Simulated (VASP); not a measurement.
Calculation: LDA (Ceperley-Alder, Perdew-Zunger), VASP's LDA PAW potentials (set 64) (plane waves; VASP).

The input files of a VASP run:

INCAR:
```
! general
SYSTEM = Na2S
PREC   = Accurate
ENCUT  = 400   ! plane-wave cut-off (eV)
LREAL  = .FALSE.   ! projection in real space or not
LASPH  = .TRUE.   ! aspherical one-centre terms

! electronic loop
EDIFF  = 1E-6
NELM   = 100
ALGO   = Normal   ! blocked Davidson

! smearing
ISMEAR = 0
SIGMA  = 0.05

! ions
IBRION = 2
NSW    = 60   ! most ionic steps
ISIF   = 3   ! ions, shape and volume
EDIFFG = -0.02   ! ionic stop

! output
LWAVE  = .FALSE.
LCHARG = .FALSE.
```

POSCAR:
```
Na2S
1
    0.0000000000     3.1772691687     3.1772691687
    3.1772691687     0.0000000000     3.1772691687
    3.1772691687     3.1772691687    -0.0000000000
Na S
2 1
Direct
  0.2500000000   0.2500000000   0.2500000000
  0.7500000000   0.7500000000   0.7500000000
  0.0000000000   0.0000000000   0.0000000000
```

KPOINTS:
```
Automatic mesh
0
gamma
 6 6 6
```

POTCAR, in this order: Na_pv S (LDA.64 set). Program: vasp_std.

Output of the run:

### OSZICAR
```
       N       E                     dE             d eps       ncg     rms          rms(c)
DAV:   1     0.126810675992E+03    0.12681E+03   -0.95658E+03   448   0.128E+03
DAV:   2    -0.332489588915E+01   -0.13014E+03   -0.12769E+03   502   0.324E+02
DAV:   3    -0.115672462146E+02   -0.82424E+01   -0.82210E+01   520   0.854E+01
DAV:   4    -0.117375492585E+02   -0.17030E+00   -0.16995E+00   568   0.122E+01
DAV:   5    -0.117402616633E+02   -0.27124E-02   -0.27124E-02   550   0.159E+00    0.370E+00
DAV:   6    -0.109873302015E+02    0.75293E+00   -0.16796E+00   526   0.715E+00    0.302E+00
DAV:   7    -0.109184448755E+02    0.68885E-01   -0.18839E-01   500   0.230E+00    0.181E+00
DAV:   8    -0.109090634230E+02    0.93815E-02   -0.11839E-02   496   0.114E+00    0.419E-01
DAV:   9    -0.109090423831E+02    0.21040E-04   -0.12304E-03   586   0.307E-01    0.192E-01
DAV:  10    -0.109092657287E+02   -0.22335E-03   -0.19844E-04   448   0.121E-01    0.699E-02
DAV:  11    -0.109092616639E+02    0.40648E-05   -0.21330E-05   576   0.624E-02    0.483E-03
DAV:  12    -0.109092635887E+02   -0.19248E-05   -0.50627E-06   448   0.180E-02    0.174E-02
DAV:  13    -0.109092633014E+02    0.28725E-06   -0.11956E-06   278   0.584E-03
   1 F= -.10909263E+02 E0= -.10909263E+02  d E =-.109093E+02
       N       E                     dE             d eps       ncg     rms          rms(c)
DAV:   1    -0.109132399786E+02   -0.39764E-02   -0.88234E-02   544   0.514E+00    0.391E-01
DAV:   2    -0.109105006901E+02    0.27393E-02   -0.44843E-03   538   0.765E-01    0.178E-01
DAV:   3    -0.109098321252E+02    0.66856E-03   -0.97921E-04   520   0.434E-01    0.774E-02
DAV:   4    -0.109097472503E+02    0.84875E-04   -0.43269E-05   570   0.562E-02    0.308E-02
DAV:   5    -0.109097365973E+02    0.10653E-04   -0.24194E-06   378   0.147E-02    0.116E-02
DAV:   6    -0.109097363748E+02    0.22246E-06   -0.24494E-07   224   0.844E-03
   2 F= -.10909736E+02 E0= -.10909736E+02  d E =-.473073E-03
```

OUTCAR:
```
------------------------ aborting loop because EDIFF is reached ----------------------------------------
  FORCE on cell =-STRESS in cart. coord.  units (eV):
  Direction    XX          YY          ZZ          XY          YZ          ZX
  --------------------------------------------------------------------------------------
  Total        0.0322014      0.0322014      0.0322014      0.0000000      0.0000000      0.0000000
  in kB        0.7996465      0.7996465      0.7996465      0.0000000      0.0000000      0.0000000
  external PRESSURE =       0.7996465 kB  Pullay stress =       0.0000000 kB
  volume of cell :       64.52
      direct lattice vectors                 reciprocal lattice vectors
     0.000000000  3.183360637  3.183360637    -0.157066716  0.157066716  0.157066716
     3.183360637  0.000000000  3.183360637     0.157066716 -0.157066716  0.157066716
     3.183360637  3.183360637  0.000000000     0.157066716  0.157066716 -0.157066716
 POSITION                                       TOTAL-FORCE (eV/Angst)
 -----------------------------------------------------------------------------------
      1.59168      1.59168      1.59168         0.000000      0.000000      0.000000
      4.77504      4.77504      4.77504        -0.000000     -0.000000     -0.000000
      3.18336      3.18336      0.00000         0.000000      0.000000      0.000000
 -----------------------------------------------------------------------------------
    total drift:                                0.000000     -0.000000      0.000000
  FREE ENERGIE OF THE ION-ELECTRON SYSTEM (eV)
  ---------------------------------------------------
  free  energy   TOTEN  =       -10.9097363748 eV

  energy  without entropy=      -10.9097363748  energy(sigma->0) =      -10.90973637

 reached required accuracy - stopping structural energy minimisation
```
(Selected blocks of OUTCAR.)

### CONTCAR
```
Na2S
   1.00000000000000
     0.0000000000000000    3.1833606371344105    3.1833606371344105
     3.1833606371344105    0.0000000000000000    3.1833606371344105
     3.1833606371344105    3.1833606371344105    0.0000000000000000
  Na              S
     2     1
Direct
     0.2500000000000000    0.2500000000000000    0.2500000000000000
     0.7500000000000000    0.7500000000000000    0.7500000000000000
     0.0000000000000000    0.0000000000000000    1.0000000000000000
```

File OUTCAR:
```
 val. band max:        0.3215240394   @ k =   0.0000   0.0000   0.0000

 cond. band min:       2.8401509625   @ k =   0.0000   0.0000   0.0000


 Fermi energy:         0.5560094508

 k-point     1 :       0.0000    0.0000    0.0000
  band No.  band energies     occupation
      1     -21.7258      2.00000
      2     -21.7258      2.00000
      3     -21.7258      2.00000
      4     -21.6528      2.00000
      5     -21.6528      2.00000
      6     -21.6528      2.00000
      7      -9.8937      2.00000
      8       0.3215      2.00000
      9       0.3215      2.00000
     10       0.3215      2.00000
     11       2.8402      0.00000
     12       8.1232      0.00000
     13       8.1232      0.00000
     14       8.1232      0.00000

 k-point     2 :       0.1667    0.0000    0.0000
  band No.  band energies     occupation
      1     -21.7224      2.00000
      2     -21.7208      2.00000
      3     -21.7208      2.00000
      4     -21.6603      2.00000
      5     -21.6580      2.00000
      6     -21.6580      2.00000
      7      -9.8175      2.00000
      8      -0.3414      2.00000
      9       0.2847      2.00000
     10       0.2847      2.00000
     11       3.6665      0.00000
     12       7.7850      0.00000
     13       8.2170      0.00000
     14       8.2170      0.00000

 k-point     3 :       0.3333    0.0000    0.0000
  band No.  band energies     occupation
      1     -21.7137      2.00000
      2     -21.7083      2.00000
      3     -21.7083      2.00000
      4     -21.6786      2.00000
      5     -21.6719      2.00000
      6     -21.6719      2.00000
      7      -9.6584      2.00000
      8      -1.1946      2.00000
      9       0.2145      2.00000
     10       0.2145      2.00000
     11       4.7830      0.00000
     12       7.2092      0.00000
     13       7.7181      0.00000
     14       7.7181      0.00000

 k-point     4 :       0.5000    0.0000    0.0000
  band No.  band energies     occupation
...
```

The compound is Na2S in the antifluorite structure. This run relaxes it. Symmetry was kept, so distortions that lower it aren't found. The start is the result of an earlier pass.
